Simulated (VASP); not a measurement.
OSZICAR of a VASP run on Mg2Sn:

File OSZICAR:
```
       N       E                     dE             d eps       ncg     rms          rms(c)
DAV:   1     0.122066824487E+04    0.12207E+04   -0.54925E+04   704   0.155E+03
DAV:   2     0.123002938590E+03   -0.10977E+04   -0.10708E+04   688   0.429E+02
DAV:   3    -0.619530713576E+02   -0.18496E+03   -0.17719E+03   804   0.172E+02
DAV:   4    -0.740069635333E+02   -0.12054E+02   -0.11841E+02   792   0.467E+01
DAV:   5    -0.743746418458E+02   -0.36768E+00   -0.36701E+00   882   0.817E+00    0.101E+01
DAV:   6    -0.719686812375E+02    0.24060E+01   -0.30524E+00   800   0.333E+00    0.541E+00
DAV:   7    -0.712936178587E+02    0.67506E+00   -0.23596E+00   764   0.395E+00    0.117E+00
DAV:   8    -0.712863718445E+02    0.72460E-02   -0.20783E-01   776   0.205E+00    0.492E-01
DAV:   9    -0.712850453285E+02    0.13265E-02   -0.21043E-02   786   0.727E-01    0.151E-01
DAV:  10    -0.712844543742E+02    0.59095E-03   -0.22053E-03   928   0.150E-01    0.354E-02
DAV:  11    -0.712844546532E+02   -0.27901E-06   -0.33254E-04   842   0.719E-02    0.230E-02
DAV:  12    -0.712844541419E+02    0.51133E-06   -0.16768E-05   800   0.194E-02    0.112E-02
DAV:  13    -0.712844509861E+02    0.31557E-05   -0.12397E-05   756   0.119E-02    0.255E-03
DAV:  14    -0.712844510294E+02   -0.43330E-07   -0.94499E-07   624   0.393E-03
   1 F= -.71284451E+02 E0= -.71284269E+02  d E =-.545293E-03
 Found     2 degrees of freedom:
       N       E                     dE             d eps       ncg     rms          rms(c)
DAV:   1    -0.712839913886E+02    0.45960E-03   -0.98236E-03  1756   0.290E-01    0.309E-02
DAV:   2    -0.712840239834E+02   -0.32595E-04   -0.44077E-04  1936   0.118E-01    0.135E-02
DAV:   3    -0.712840230972E+02    0.88617E-06   -0.33709E-05  1540   0.388E-02    0.869E-03
DAV:   4    -0.712840225383E+02    0.55889E-06   -0.46123E-06  1856   0.118E-02    0.299E-03
DAV:   5    -0.712840226034E+02   -0.65014E-07   -0.10815E-06  1624   0.860E-03    0.993E-04
DAV:   6    -0.712840226136E+02   -0.10285E-07   -0.25397E-07  1018   0.248E-03
   2 F= -.71284023E+02 E0= -.71283841E+02  d E =-.545977E-03
       N       E                     dE             d eps       ncg     rms          rms(c)
DAV:   1    -0.712839285229E+02    0.94080E-04   -0.32607E-02  1484   0.457E-01    0.558E-02
DAV:   2    -0.712840281095E+02   -0.99587E-04   -0.14243E-03  1944   0.243E-01    0.266E-02
DAV:   3    -0.712840229715E+02    0.51380E-05   -0.11314E-04  1550   0.631E-02    0.142E-02
DAV:   4    -0.712840224109E+02    0.56065E-06   -0.16709E-05  1632   0.197E-02    0.544E-03
DAV:   5    -0.712840225934E+02   -0.18252E-06   -0.24906E-06  1564   0.102E-02    0.265E-03
DAV:   6    -0.712840226128E+02   -0.19403E-07   -0.44921E-07  1284   0.526E-03
   3 F= -.71284023E+02 E0= -.71283841E+02  d E =-.545970E-03
       N       E                     dE             d eps       ncg     rms          rms(c)
DAV:   1    -0.712812261908E+02    0.27964E-02   -0.11301E+00  1110   0.252E+00    0.167E-01
DAV:   2    -0.712838227415E+02   -0.25966E-02   -0.27774E-02  1368   0.637E-01    0.591E-02
DAV:   3    -0.712838377050E+02   -0.14963E-04   -0.58097E-04  1414   0.123E-01    0.513E-02
DAV:   4    -0.712838256743E+02    0.12031E-04   -0.40570E-05  1264   0.399E-02    0.239E-02
DAV:   5    -0.712838234458E+02    0.22286E-05   -0.12560E-05  1248   0.291E-02    0.277E-03
DAV:   6    -0.712838233774E+02    0.68383E-07   -0.31636E-06  1176   0.255E-02    0.117E-03
DAV:   7    -0.712838235938E+02   -0.21646E-06   -0.19670E-06  1302   0.702E-03    0.199E-03
DAV:   8    -0.712838235832E+02    0.10663E-07   -0.18350E-07   656   0.269E-03
   4 F= -.71283824E+02 E0= -.71283643E+02  d E =-.540714E-03
       N       E                     dE             d eps       ncg     rms          rms(c)
DAV:   1    -0.712739761885E+02    0.98474E-02   -0.40047E+00  1136   0.543E+00    0.324E-01
DAV:   2    -0.712838066128E+02   -0.98304E-02   -0.10767E-01  1336   0.137E+00    0.124E-01
DAV:   3    -0.712838909230E+02   -0.84310E-04   -0.32372E-03  1250   0.229E-01    0.961E-02
DAV:   4    -0.712838299206E+02    0.61002E-04   -0.25328E-04  1326   0.756E-02    0.446E-02
DAV:   5    -0.712838238224E+02    0.60983E-05   -0.44939E-05  1210   0.304E-02    0.881E-03
DAV:   6    -0.712838236308E+02    0.19158E-06   -0.36406E-06  1436   0.116E-02    0.284E-03
DAV:   7    -0.712838236057E+02    0.25037E-07   -0.25631E-07   856   0.993E-03
   5 F= -.71283824E+02 E0= -.71283643E+02  d E =-.540610E-03
```

Which electronic solver shows in the log?

It is blocked Davidson (ALGO = Normal, or the opening steps of other solvers). The INCAR had ALGO = Normal.

Can the final energy be trusted as converged?

Yes, as the energy of a displaced cell: all five electronic loops converged. This is a finite-difference phonon run, not a relaxation. The first energy is that of the undisplaced cell, and the other four are for cells with one atom moved by 0.015 Å. The settings were EDIFF = 1E-7, NELM = 100 (LDA (Ceperley-Alder, Perdew-Zunger), plane waves, VASP's LDA PAW potentials (set 64)).

The cell is a supercell, built from Mg2Sn (antifluorite).
